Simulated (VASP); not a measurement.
These are PBEsol GGA, VASP's PBE PAW potentials (set 64) (plane waves; VASP) values and carry that method's errors.

Input for VASP

File POSCAR:
```
SiC
1.0
  1.5083806412  -2.6125919893   0.0000000000
  1.5083806412   2.6125919893   0.0000000000
  0.0000000000   0.0000000000   9.8758259320
Si C
4 4
Direct
  0.0000000000   0.0000000000   0.0003045880
  0.0000000000   0.0000000000   0.5003045880
  0.6666670000   0.3333330000   0.7502429382
  0.3333330000   0.6666670000   0.2502429382
  0.0000000000   0.0000000000   0.8128435970
  0.0000000000   0.0000000000   0.3128435970
  0.6666670000   0.3333330000   0.5622388768
  0.3333330000   0.6666670000   0.0622388768
```

**INCAR**
```
SYSTEM = SiC
PREC = Accurate
ENCUT = 620
EDIFF = 1E-6
NELM = 100
ALGO = Normal
LREAL = .FALSE.
LASPH = .TRUE.
ISMEAR = 0
SIGMA = 0.05
GGA = PS
LWAVE = .FALSE.
LCHARG = .FALSE.
IBRION = 2
ISIF = 4
NSW = 40
EDIFFG = -0.005
```

File KPOINTS:
```
Automatic mesh
0
Gamma
9 9 3
0 0 0
```

POTCAR, in this order: Si C (PBE.64 set). Program: vasp_std.

Output of the run:

OUTCAR:
```
 ion  position               nearest neighbor table
   1  0.000  0.000  0.000-   8 1.85   8 1.85   8 1.85   5 1.85   4 3.02   4 3.02   4 3.02   3 3.02
                             3 3.02   3 3.02
   2  0.000  0.000  0.500-   7 1.85   7 1.85   7 1.85   6 1.85   3 3.02   3 3.02   3 3.02   4 3.02
                             4 3.02   4 3.02
   3  0.667  0.333  0.750-   5 1.85   5 1.85   5 1.85   7 1.86   2 3.02   2 3.02   2 3.02   1 3.02
                             1 3.02   1 3.02
   4  0.333  0.667  0.250-   6 1.85   6 1.85   6 1.85   8 1.86   1 3.02   1 3.02   1 3.02   2 3.02
                             2 3.02   2 3.02
   5  0.000  0.000  0.813-   3 1.85   3 1.85   3 1.85   1 1.85
   6  0.000  0.000  0.313-   4 1.85   4 1.85   4 1.85   2 1.85
   7  0.667  0.333  0.562-   2 1.85   2 1.85   2 1.85   3 1.86
   8  0.333  0.667  0.062-   1 1.85   1 1.85   1 1.85   4 1.86
  LATTYP: Found a hexagonal cell.
 ALAT       =     3.0167613531
 C/A-ratio  =     3.2736517000
 Subroutine PRICEL returns:
 Original cell was already a primitive cell.
 Subroutine GETGRP returns: Found 12 space group operations
The static configuration has the point symmetry C_3v.
 The point group associated with its full space group is C_6v.
The dynamic configuration has the point symmetry C_3v.
 Subroutine INISYM returns: Found 12 space group operations
 Subroutine IBZKPT returns following result:
 Found     24 irreducible k-points:
...
```

### OSZICAR
```
       N       E                     dE             d eps       ncg     rms          rms(c)
DAV:   1     0.105530114951E+03    0.10553E+03   -0.16739E+04  1008   0.157E+03
DAV:   2    -0.633276773901E+02   -0.16886E+03   -0.15973E+03  1416   0.245E+02
DAV:   3    -0.712350096149E+02   -0.79073E+01   -0.78601E+01  1243   0.541E+01
DAV:   4    -0.713529156190E+02   -0.11791E+00   -0.11773E+00  1241   0.750E+00
DAV:   5    -0.713554575714E+02   -0.25420E-02   -0.25414E-02  1218   0.106E+00    0.188E+01
DAV:   6    -0.638457372935E+02    0.75097E+01   -0.23334E+01  1183   0.237E+01    0.859E+00
DAV:   7    -0.635043099030E+02    0.34143E+00   -0.20545E+00  1337   0.734E+00    0.345E+00
DAV:   8    -0.634532518672E+02    0.51058E-01   -0.12434E-01  1173   0.198E+00    0.794E-01
DAV:   9    -0.634490898241E+02    0.41620E-02   -0.11902E-02  1231   0.641E-01    0.158E-01
DAV:  10    -0.634492630129E+02   -0.17319E-03   -0.68030E-04  1224   0.160E-01    0.642E-02
DAV:  11    -0.634492703529E+02   -0.73400E-05   -0.44301E-05  1231   0.519E-02    0.130E-02
DAV:  12    -0.634492704115E+02   -0.58618E-07   -0.55371E-06  1208   0.120E-02
   1 F= -.63449270E+02 E0= -.63449270E+02  d E =-.634493E+02
       N       E                     dE             d eps       ncg     rms          rms(c)
DAV:   1    -0.634492981564E+02   -0.27803E-04   -0.31197E-03  1143   0.383E-01    0.363E-02
DAV:   2    -0.634492823968E+02    0.15760E-04   -0.18347E-04  1248   0.934E-02    0.208E-02
DAV:   3    -0.634492655054E+02    0.16891E-04   -0.26299E-05  1273   0.351E-02    0.593E-03
DAV:   4    -0.634492646160E+02    0.88936E-06   -0.71181E-06  1192   0.169E-02
   2 F= -.63449265E+02 E0= -.63449265E+02  d E =0.579549E-05
       N       E                     dE             d eps       ncg     rms          rms(c)
DAV:   1    -0.634493053697E+02   -0.39864E-04   -0.87447E-04  1138   0.202E-01    0.189E-02
DAV:   2    -0.634493002255E+02    0.51441E-05   -0.49029E-05  1248   0.485E-02    0.110E-02
DAV:   3    -0.634492954043E+02    0.48213E-05   -0.81264E-06  1252   0.194E-02    0.284E-03
DAV:   4    -0.634492952582E+02    0.14609E-06   -0.18444E-06   826   0.873E-03
   3 F= -.63449295E+02 E0= -.63449295E+02  d E =-.248467E-04
       N       E                     dE             d eps       ncg     rms          rms(c)
DAV:   1    -0.634492966109E+02   -0.12066E-05   -0.38086E-04  1058   0.142E-01    0.511E-03
DAV:   2    -0.634492969170E+02   -0.30607E-06   -0.59567E-06  1278   0.158E-02
   4 F= -.63449297E+02 E0= -.63449297E+02  d E =-.165877E-05
```

OUTCAR:
```
------------------------ aborting loop because EDIFF is reached ----------------------------------------
  FORCE on cell =-STRESS in cart. coord.  units (eV):
  Direction    XX          YY          ZZ          XY          YZ          ZX
  --------------------------------------------------------------------------------------
  Total        7.4259982      7.4259987      7.4117467      0.0000000      0.0000000      0.0000000
  in kB      152.8549333    152.8549441    152.5615830      0.0000000      0.0000000      0.0000000
  external PRESSURE =     152.7571535 kB  Pullay stress =       0.0000000 kB
  volume of cell :       77.84
      direct lattice vectors                 reciprocal lattice vectors
     1.508564307 -2.612910118  0.000000000     0.331440959 -0.191357520  0.000000000
     1.508564307  2.612910118  0.000000000     0.331440959  0.191357520  0.000000000
     0.000000000  0.000000000  9.873421305     0.000000000  0.000000000  0.101282015
  FREE ENERGIE OF THE ION-ELECTRON SYSTEM (eV)
  ---------------------------------------------------
  free  energy   TOTEN  =       -63.4492969170 eV

  energy  without entropy=      -63.4492969170  energy(sigma->0) =      -63.44929692

 reached required accuracy - stopping structural energy minimisation
```
(Selected blocks of OUTCAR.)

### CONTCAR
```
SiC
   1.00000000000000
     1.5085643065588801   -2.6129101178245935    0.0000000000000000
     1.5085643065588801    2.6129101178245935    0.0000000000000000
     0.0000000000000000    0.0000000000000000    9.8734213047406367
  Si              C
     4     4
Direct
     0.0000000000000000    1.0000000000000000    0.0003649442161905
     1.0000000000000000    0.0000000000000000    0.5003649442161905
     0.6666669999999968    0.3333330000000032    0.7502055250609505
     0.3333330000000032    0.6666669999999968    0.2502055250609505
     1.0000000000000000    1.0000000000000000    0.8128417864631559
     0.0000000000000000    1.0000000000000000    0.3128417864631560
     0.6666669999999968    0.3333330000000032    0.5622177442597041
     0.3333330000000032    0.6666669999999968    0.0622177442597041
```

The compound is SiC in the 4h structure. This cell is one point of a volume scan, at 0.94 of the reference volume. Symmetry was kept, so distortions that lower it aren't found.
